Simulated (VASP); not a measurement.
Here is a VASP 6.6.1 calculation.

The input INCAR:

```
SYSTEM = Cd2CuO3
PREC = Normal ; ENCUT = 520
EDIFF = 1E-4 ; ISMEAR = 0
SIGMA = 0.15 ; LREAL = .FALSE.
LASPH = .TRUE. ; NELM = 60
ALGO = Fast ; ISIF = 3
LWAVE = .FALSE. ; LCHARG = .FALSE.
GGA = PE ; IBRION = 2
NSW = 24 ; EDIFFG = -0.08
```

File KPOINTS:

```
Automatic mesh
0
G
  4 4 2
  0 0 0
```

File POSCAR:

```
Cd2CuO3
1.0
    3.8120994400      0.0000000000      0.0000000000
   -1.9060497200      3.3013749600      0.0000000000
    0.0000000000      0.0000000000      7.2206632200
Cd Cu O
2 1 3
Direct
    0.0000000000      0.0000000000      0.6775932900
    0.0000000000      0.0000000000      0.3224067100
    0.0000000000      0.0000000000      0.0000000000
    0.5000000000      0.0000000000      0.5000000000
    0.0000000000      0.5000000000      0.5000000000
    0.5000000000      0.5000000000      0.5000000000
```

Potentials or basis: VASP PAW PBE potentials, release 64 (Cd, Cu, O).

Run with:

```sh
$ cat potpaw_PBE.64/Cd/POTCAR potpaw_PBE.64/Cu/POTCAR potpaw_PBE.64/O/POTCAR > POTCAR
$ mpirun -np 1 vasp_std > vasp.out
```

Estimate the relaxed volume.

19.21 Å³/atom.

Estimate the relaxed cell.

a = 4.078 Å, b = 4.078 Å, c = 8.000 Å, α = 90.00°, β = 90.00°, γ = 120.00°.

What does it give for the space group after relaxing (to 0.05 Å)?

P6/mmm (No. 191).

Stress tensor (GPa, compression positive):
```
-0.18  0.00  0.00
 0.00 -0.18  0.00
 0.00  0.00 -0.05
```

Caveat: the k mesh is coarse (spacing up to 0.48 Å⁻¹), so the values aren't converged; the volume moved by over 15 % at a fixed basis, so the end points are rough; an odd number of electrons without spin polarisation forces a metal; a magnetic or distorted state may lie lower; the run has no spin polarisation.

The PBE cell relaxation behind this (6 atoms in its input) took 2.4 min of wall time on one MPI rank of Intel Xeon Platinum 8488C (Sapphire Rapids). The host was shared with other jobs, which can slow a run.
